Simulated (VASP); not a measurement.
VASP runs on ZnTe (zinc blende) share one base input (PBE GGA, plane waves, VASP's PBE PAW potentials (set 64)) and change the settings named in each case.

KPOINTS:
```
Regular mesh
0
Gamma
  7 7 7
0 0 0
```

INCAR:
```
SYSTEM = ZnTe
PREC = Accurate; ENCUT = 400; LREAL = .FALSE.
LASPH = .TRUE.
EDIFF = 1E-6; NELM = 100; ALGO = Normal
LMAXMIX = 4
ISMEAR = 0; SIGMA = 0.05
GGA = PE
ISIF = 2
LWAVE = .FALSE.; LCHARG = .FALSE.
```

POSCAR:
```
ZnTe
4.3133510
  0.0000000000   0.7071068411   0.7071068411
  0.7071068411   0.0000000000   0.7071068411
  0.7071068411   0.7071068411   0.0000000000
Zn Te
1 1
Direct
  0.0000000000   0.0000000000   0.0000000000
  0.2500000000   0.2500000000   0.2500000000
```

POTCAR, in this order: Zn Te (PBE.64 set). Program: vasp_std.

```tsv
change	E(σ→0) (eV/atom)	plane waves
base run	-2.5855	1041
PREC = Low	-2.5872	1041
PREC = Normal	-2.5855	1041
PREC = Single	-2.5872	1041
ADDGRID = .TRUE.	-2.5855	1041
LASPH = .FALSE.	-2.5849	1041
LREAL = Auto	-2.5857	1041
```
 Unless said otherwise, spin-orbit coupling is left out, though it shifts the bands of the heavy elements here.

Left out are runs that ran out of time, are held back, or changed the cell or the kind of run, fixed moments of cells without a moment, rows past the twelfth, gaps on odd meshes, pressures of charged cells and columns that move by less than the noise.

The compound is ZnTe in the zinc blende structure. The cell was not relaxed at this level.
